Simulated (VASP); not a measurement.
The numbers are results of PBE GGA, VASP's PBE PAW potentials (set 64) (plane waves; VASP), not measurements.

A VASP calculation is set up with these files.

KPOINTS:
```
k-points along high-symmetry lines
15
Line-mode
Reciprocal
  0.000000   0.000000   0.000000 ! GAMMA
  0.000000   0.500000   0.000000 ! X

  0.000000   0.500000   0.000000 ! X
  0.500000   0.500000   0.000000 ! M

  0.500000   0.500000   0.000000 ! M
  0.000000   0.000000   0.000000 ! GAMMA

  0.000000   0.000000   0.000000 ! GAMMA
  0.500000   0.500000   0.500000 ! R

  0.500000   0.500000   0.500000 ! R
  0.000000   0.500000   0.000000 ! X

  0.500000   0.500000   0.500000 ! R
  0.500000   0.500000   0.000000 ! M
```

### INCAR
```
ALGO=Normal
EDIFF=1E-7
ENCUT=400
GGA=PE
ICHARG=11
ISMEAR=0
LASPH=.TRUE.
LCHARG=.FALSE.
LMAXMIX=4
LORBIT=11
LREAL=.FALSE.
LWAVE=.FALSE.
NELM=100
PREC=Accurate
SIGMA=0.05
SYSTEM=CoAl
```

POSCAR:
```
CoAl
2.8498340
  1.0000001067   0.0000000000   0.0000000000
  0.0000000000   1.0000001067   0.0000000000
  0.0000000000   0.0000000000   1.0000001067
Al Co
1 1
Cart
  0.5000000533   0.5000000533   0.5000000533
  0.0000000000   0.0000000000   0.0000000000
```

POTCAR, in this order: Al Co (PBE.64 set). Program: vasp_std. Read from the step before: CHGCAR.

Output of the run:

### OUTCAR
```
 ion  position               nearest neighbor table
   1  0.500  0.500  0.500-   2 2.47   2 2.47   2 2.47   2 2.47   2 2.47   2 2.47   2 2.47   2 2.47
  LATTYP: Found a simple cubic cell.
 ALAT       =     2.8498343040
 Subroutine PRICEL returns:
 Original cell was already a primitive cell.
 Subroutine GETGRP returns: Found 48 space group operations
The static configuration has the point symmetry O_h .
The dynamic configuration has the point symmetry O_h .
 Subroutine INISYM returns: Found 48 space group operations
   k-points           NKPTS =     90   k-points in BZ     NKDIM =     90   number of bands    NBANDS=     10
   number of dos      NEDOS =    301   number of ions     NIONS =      2
   total plane-waves  NPLWV =   8000
   dimension x,y,z NGX =    20 NGY =   20 NGZ =   20
   dimension x,y,z NGXF=    40 NGYF=   40 NGZF=   40
   ions per type =               1   1
   PREC   = accura    normal or accurate (medium, high low for compatibility)
   ISTART =      0    job   : 0-new  1-cont  2-samecut
   ICHARG =     11    charge: 1-file 2-atom 10-const
   ISPIN  =      1    spin polarized calculation?
   LNONCOLLINEAR =      F non collinear calculations
   LSORBIT =      F    spin-orbit coupling
   INIWAV =      1    electr: 0-lowe 1-rand  2-diag
   ENCUT  =  400.0 eV  29.40 Ry    5.42 a.u.   4.65  4.65  4.65*2*pi/ulx,y,z
   NELM   =    100;   NELMIN=  2; NELMDL= -5     # of ELM steps
   EDIFF  = 0.1E-06   stopping-criterion for ELM
   LREAL  =      F    real-space projection
   NLSPLINE    = F    spline interpolate recip. space projectors
   LMAXMIX     =    4 max onsite mixed and CHGCAR
   VOSKOWN=      0    Vosko Wilk Nusair interpolation
   EDIFFG = 0.1E-05   stopping-criterion for IOM
   NSW    =      0    number of steps for IOM
   NBLOCK =      1;   KBLOCK =      1    inner block; outer block
   IBRION =     -1    ionic relax: 0-MD 1-quasi-New 2-CG
   NFREE  =      0    steps in history (QN), initial steepest desc. (CG)
   ISIF   =      2    stress and relaxation
   ISYM   =      2    0-nonsym 1-usesym 2-fastsym
   TEIN   =    0.0    initial temperature
   TEBEG  =    0.0;   TEEND  =   0.0 temperature during run
   SMASS  =  -3.00    Nose mass-parameter (am)
   PSTRESS=    0.0 pullay stress
   NELECT =      12.0000    total number of electrons
   EFERMI =   0.00;   METHOD = LEGACY
   ISMEAR =     0;   SIGMA  =   0.05  broadening in eV -4-tet -1-fermi 0-gaus
   IALGO  =     38    algorithm
   LDIAG  =      T    sub-space diagonalisation (order eigenvalues)
   IMIX   =      4    mixing-type and parameters
     AMIX     =   0.40;   BMIX     =  1.00
     AMIX_MAG =   1.60;   BMIX_MAG =  1.00
     AMIN     =   0.10
   GGA     = PE    functional components
   VOSKOWN =     0    Vosko Wilk Nusair interpolation
   LHFCALC =     F    Hartree Fock is set to
   LHFONE  =     F    Hartree Fock one center treatment
   AEXX    =    0.0000 exact exchange contribution
   IVDW    =     0    specifies the selected vdW correction
   LEPSILON=     F    determine dielectric tensor
   LRPA    =     F    only Hartree local field effects (RPA)
  energy-cutoff  :      400.00
  volume of cell :       23.15
      direct lattice vectors                 reciprocal lattice vectors
     2.849834304  0.000000000  0.000000000     0.350897594  0.000000000  0.000000000
     0.000000000  2.849834304  0.000000000     0.000000000  0.350897594  0.000000000
     0.000000000  0.000000000  2.849834304     0.000000000  0.000000000  0.350897594
 k-point     1 :   0.0000 0.0000 0.0000  plane waves:     437
 k-point     2 :   0.0000 0.0357 0.0000  plane waves:     437
 k-point     3 :   0.0000 0.0714 0.0000  plane waves:     445
 k-point     4 :   0.0000 0.1071 0.0000  plane waves:     441
 k-point     5 :   0.0000 0.1429 0.0000  plane waves:     441
 k-point     6 :   0.0000 0.1786 0.0000  plane waves:     433
 k-point     7 :   0.0000 0.2143 0.0000  plane waves:     429
 k-point     8 :   0.0000 0.2500 0.0000  plane waves:     429
 k-point     9 :   0.0000 0.2857 0.0000  plane waves:     421
 k-point    10 :   0.0000 0.3214 0.0000  plane waves:     425
 k-point    11 :   0.0000 0.3571 0.0000  plane waves:     426
...
```

File OSZICAR:
```
       N       E                     dE             d eps       ncg     rms          rms(c)
DAV:   1     0.324439905448E+02    0.32444E+02   -0.46672E+03  1848   0.105E+03
DAV:   2    -0.998053016329E+01   -0.42425E+02   -0.39470E+02  1816   0.177E+02
DAV:   3    -0.109226979889E+02   -0.94217E+00   -0.93677E+00  2284   0.342E+01
DAV:   4    -0.109365849895E+02   -0.13887E-01   -0.13882E-01  2290   0.360E+00
DAV:   5    -0.109369894782E+02   -0.40449E-03   -0.40447E-03  2184   0.555E-01
DAV:   6    -0.109370085391E+02   -0.19061E-04   -0.19059E-04  2486   0.956E-02
DAV:   7    -0.109370088633E+02   -0.32423E-06   -0.32442E-06  2100   0.986E-03
DAV:   8    -0.109370088782E+02   -0.14810E-07   -0.14944E-07  1600   0.160E-03
   1 F= -.10937009E+02 E0= -.10936387E+02  d E =-.124430E-02
```

OUTCAR:
```
 val. band max:       10.6535066663   @ k =   0.2857   0.5000   0.0000

 cond. band min:      10.6860069669   @ k =   0.2500   0.5000   0.0000



 k-point     1 :       0.0000    0.0000    0.0000
  band No.  band energies     occupation
      1      -0.4985      2.00000
      2       7.6131      2.00000
      3       7.6131      2.00000
      4       9.7291      2.00000
      5       9.7291      2.00000
      6       9.7291      2.00000
      7      16.5432      0.00000
      8      16.5432      0.00000
      9      16.5432      0.00000
     10      19.3122      0.00000

 k-point     2 :       0.0000    0.0357    0.0000
  band No.  band energies     occupation
      1      -0.4743      2.00000
      2       7.6112      2.00000
      3       7.6199      2.00000
      4       9.7158      2.00000
      5       9.7158      2.00000
      6       9.7305      2.00000
      7      16.2607      0.00000
      8      16.5773      0.00000
      9      16.5773      0.00000
     10      19.3091      0.00000

 k-point     3 :       0.0000    0.0714    0.0000
  band No.  band energies     occupation
      1      -0.4017      2.00000
      2       7.6037      2.00000
      3       7.6399      2.00000
      4       9.6769      2.00000
      5       9.6769      2.00000
      6       9.7345      2.00000
      7      15.6196      0.00000
      8      16.6784      0.00000
      9      16.6784      0.00000
     10      19.2997      0.00000

 k-point     4 :       0.0000    0.1071    0.0000
  band No.  band energies     occupation
      1      -0.2811      2.00000
      2       7.5854      2.00000
      3       7.6725      2.00000
      4       9.6160      2.00000
      5       9.6160      2.00000
      6       9.7410      2.00000
      7      14.8589      0.00000
      8      16.8436      0.00000
      9      16.8436      0.00000
     10      19.2844      0.00000

 k-point     5 :       0.0000    0.1429    0.0000
  band No.  band energies     occupation
...
```

The density is held fixed in this step, so its total energy and stress have no physical meaning.

The compound is CoAl in the CsCl type structure. It is a metal in this calculation: the "val. band max" and "cond. band min" in the log are only the highest filled and lowest empty levels at the sampled k-points, and the space between them is not a band gap. It was relaxed first. The run is not spin-polarised, so no magnetic state was tried.
